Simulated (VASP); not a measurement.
Wanted: the native input for a VASP 6.6.1 run.

```
Task                   : single point
Functional             : PBE
Dispersion             : D3(BJ)
Potentials or basis    : VASP PAW PBE potentials, release 64 (Ni, S, Te)
Cutoff                 : 520 eV
k mesh                 : 9 × 9 × 1
Occupations            : gaussian, width 0.1 eV
Spin                   : no spin polarisation
Dipole correction      : yes
Further INCAR settings : ALGO = Fast; EDIFF = 1e-06; NBANDS = 18
```

The structure of NiTeS lies in POSCAR:

```
NiTeS
1.0
    3.4471020692      0.0000000000      0.0000000000
   -1.7235510346      2.9852779614      0.0000000000
    0.0000000000      0.0000000000     18.2484310832
Ni S Te
1 1 1
Direct
    0.0000000000      0.0000000000      0.3119721037
    0.3333333333      0.6666666667      0.3698088374
    0.3333333333      0.6666666667      0.2191969261
```

The cell was built by a generator and needn't be a form met in nature.

The cell isn't the ideal one: the clean substrate in the cell of the map.

The input as run:

INCAR

```
  PREC = Accurate
  ENCUT = 520
  EDIFF = 1E-6
  ISMEAR = 0
  SIGMA = 0.1
  LREAL = False
  LASPH = True
  NELM = 100
  ALGO = Fast
  ISIF = 2
  LWAVE = False
  LCHARG = False
  LDIPOL = True
  IDIPOL = 3
  DIPOL = 0.5 0.5 0.300
  GGA = PE
  IVDW = 12
  NBANDS = 18
```

KPOINTS

```
regular mesh
0
Gamma
  9 9 1
```

Potentials or basis: VASP PAW PBE potentials, release 64 (Ni, S, Te).

Launch:

```sh
$ cat potpaw_PBE.64/Ni/POTCAR potpaw_PBE.64/S/POTCAR potpaw_PBE.64/Te/POTCAR > POTCAR
$ mpirun -np 1 vasp_std > vasp.out
```

It gave:

```json
{
  "Largest force": "0.075 eV/Å",
  "Band gap on the k mesh": "none (metal or under the smearing width)",
  "Dispersion energy per atom": "-0.289 eV"
}
```

Caveat: the run has no spin polarisation.

Wall time 100 s on 1 thread of AMD EPYC 7R43 64-Core Processor (Zen 3), on a shared host, peak memory 0.32 GiB.
